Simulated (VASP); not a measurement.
Given:

```
Ge
1.0
    0.00000     2.64761     2.64761
    2.64761     0.00000     2.64761
    2.64761     2.64761     0.00000
Ge
2
Direct
  0.00000   0.00000   0.00000
  0.25000   0.25000   0.25000
```

These are LDA (Ceperley-Alder, Perdew-Zunger), VASP's LDA PAW potentials (set 64) (plane waves; VASP) values and carry that method's errors. Run with 500 eV cut-off, 9×9×9 Γ-centred mesh, Gaussian smearing of 0.050 eV, potentials Ge_d.

Energy and stress use the plane-wave basis of the starting cell.

### Question
The ions, cell shape and volume at an external pressure of 30.0 GPa are relaxed. Give the cell that the relaxation ends in.

### Answer

```
Ge
1.0
    0.00000     2.60044     2.60044
    2.60044     0.00000     2.60044
    2.60044     2.60044     0.00000
Ge
2
Direct
  0.00000   0.00000   0.00000
  0.25000   0.25000   0.25000
```
Space group Fd-3m (227), at a tolerance of 0.03 Å.

### Question
How do energy and volume change from the first to the last step?

### Answer
The energy (σ→0) changes by +149.5 meV/atom and the volume by -5.2 %, in 3 ionic steps.

| step | E(σ→0) (eV) | max force (eV/Å) | pressure (GPa) | volume (Å³) |
|---|---|---|---|---|
| 1 | -9.9950 | 0.000 | 19.97 | 37.12 |
| 2 | -8.6471 | 0.000 | 57.99 | 31.22 |
| 3 | -9.6960 | 0.000 | 29.91 | 35.17 |

The compound is Ge in the diamond structure. This run relaxes it under an external pressure of 30 GPa. Symmetry was kept, so distortions that lower it aren't found. At this pressure real germanium has left the diamond structure for denser metallic phases, β-tin first, so the cell shows how the diamond phase compresses, not the stable phase.
